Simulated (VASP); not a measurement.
Input of a VASP 6.6.1 run:

The input INCAR:

```
SYSTEM = KRuO2
PREC = Normal ; ENCUT = 520
EDIFF = 1E-4 ; ISMEAR = 0
SIGMA = 0.15 ; LREAL = .False.
LASPH = .True. ; NELM = 60
ALGO = Fast ; ISIF = 3
LWAVE = .False. ; LCHARG = .False.
GGA = PE ; IBRION = 2
NSW = 24 ; EDIFFG = -0.08
```

The input KPOINTS:

```
Automatic mesh
0
Gamma
  5 5 3
  0 0 0
```

The input POSCAR:

```
KRuO2
1.0
    3.1700632800      0.0000000000      0.0000000000
    0.0000000000      3.1700632800      0.0000000000
    0.0000000000      0.0000000000      6.5620526600
K Ru O
1 1 2
Direct
    0.0000000000      0.0000000000      0.5000000000
    0.0000000000      0.0000000000      0.0000000000
    0.5000000000      0.5000000000      0.2644524600
    0.5000000000      0.5000000000      0.7355475400
```

Potentials or basis: VASP PAW PBE potentials, release 64 (K_sv, Ru_pv, O).

Run with:

```sh
$ cat potpaw_PBE.64/K_sv/POTCAR potpaw_PBE.64/Ru_pv/POTCAR potpaw_PBE.64/O/POTCAR > POTCAR
$ mpirun -np 1 vasp_std > vasp.out
```

Question: What does it give for the space group after relaxing (to 0.05 Å)?

Answer: P4/mmm (No. 123).

Question: Predict the relaxed cell.

Answer: a = 2.786 Å, b = 2.786 Å, c = 6.209 Å, α = 90.00°, β = 90.00°, γ = 90.00°.

Question: Estimate the band gap on the k mesh.

Answer: None (metal or under the smearing width).

Question: Estimate the relaxed volume.

Answer: 12.04 Å³/atom.

Stress tensor (GPa, compression positive):
```
0.15 0.00 0.00
0.00 0.15 0.00
0.00 0.00 0.38
```

Caveat: the k mesh is coarse (spacing up to 0.40 Å⁻¹), so the values aren't converged; the volume moved by over 15 % at a fixed basis, so the end points are rough; an odd number of electrons without spin polarisation forces a metal; a magnetic or distorted state may lie lower.

Time and hardware: the PBE cell relaxation behind this (4 atoms in its input) needed 2.1 min of wall time on one MPI rank of Intel Xeon Platinum 8488C (Sapphire Rapids). The host was shared with other jobs, which can slow a run.
